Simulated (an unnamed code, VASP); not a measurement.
**BeGeP2 in VASP and in the unnamed code**

INCAR

```
PREC = Accurate
ENCUT = 520
EDIFF = 1E-6
ISMEAR = -1
SIGMA = 0.02
LREAL = F
LASPH = T
NELM = 100
ALGO = Normal
ISIF = 2
LWAVE = F
LCHARG = T
GGA = PE
LELF = T
LVHAR = T
NBANDS = 21
```

Contents of KPOINTS:

```
regular mesh
0
Gamma
  8 8 8
```

Contents of POSCAR:

```
BeGeP2
1.0
    1.8453208248      1.0737902440      5.9818405445
   -1.8307823904      1.0486089369      5.9818405445
   -0.0145384344     -2.1223991809      5.9818405445
Be Ge P
1 1 2
Direct
    1.0061155977      0.0085231556      0.0072767750
    0.4921727788      0.4931894977      0.4926557340
    0.3671706025      0.3657829905      0.3665059716
    0.8845410210      0.8825043563      0.8835615194
```

Input for the unnamed code:

```yaml
crystal:
  lattice:
    - [1.8453208248, 1.073790244, 5.9818405445]
    - [-1.8307823904, 1.0486089369, 5.9818405445]
    - [-0.0145384344, -2.1223991809, 5.9818405445]
  atoms:
    - { symbol: Be, position: [1.0061155977, 0.0085231556, 0.007276775] }
    - { symbol: Ge, position: [0.4921727788, 0.4931894977, 0.492655734] }
    - { symbol: P, position: [0.3671706025, 0.3657829905, 0.3665059716] }
    - { symbol: P, position: [0.884541021, 0.8825043563, 0.8835615194] }
kpoints:
  mp_grid: { grid: [8, 8, 8] }
  band_path:
    path:
      - [0.0, 0.0, 0.0]
      - [-0.5, -0.5, -0.5]
      - [-0.5, -0.1876480068, -0.8123519932]
      - [-0.1876480068, 0.1876480068, -0.5]
      - [0.0, 0.0, -0.5]
      - [0.0, 0.3438240034, -0.3438240034]
      - [-0.3438240034, 0.0, -0.6561759966]
      - [-0.5, 0.0, -0.5]
    npoints: 1
hamiltonian:
  xc: pbe
scf:
  occupations: { method: fermi_dirac, width: 0.02 }
  n_extra_bands: 5
output:
  forces: true
  stress: true
  eigenvalues: true
```

Change from the starting cell: shear_xy strain +1.4%.

Alike in both runs: task single point; functional PBE; k mesh 8 × 8 × 8; occupations fermi-dirac, width 0.02 eV; no spin polarisation.

|  | VASP | unnamed code |
| --- | --- | --- |
| version | VASP 6.6.1 | unnamed code |
| potentials or method | VASP PAW PBE potentials, release 64 (Be, Ge_d, P) | plane waves, PAW |
| plane-wave cutoff (eV) | 520 | 420 |
| valence electrons in the cell | 26 | 26 |

The unnamed code gave:

```
pressure (GPa)                                                : 1.6
traceless stress, the component that is largest in VASP (GPa) : -0.87
rms of the force components (eV/Å)                            : 0.122
```

**Question.** Which values does VASP return?

**Answer.** Pressure (GPa): 1.5; traceless stress, the component that is largest in VASP (GPa): -0.87; rms of the force components (eV/Å): 0.114.

Atom by atom the forces differ by 0.010 eV/Å (rms over components). With one functional, cell and mesh, what is left measures potentials, basis and numerics.
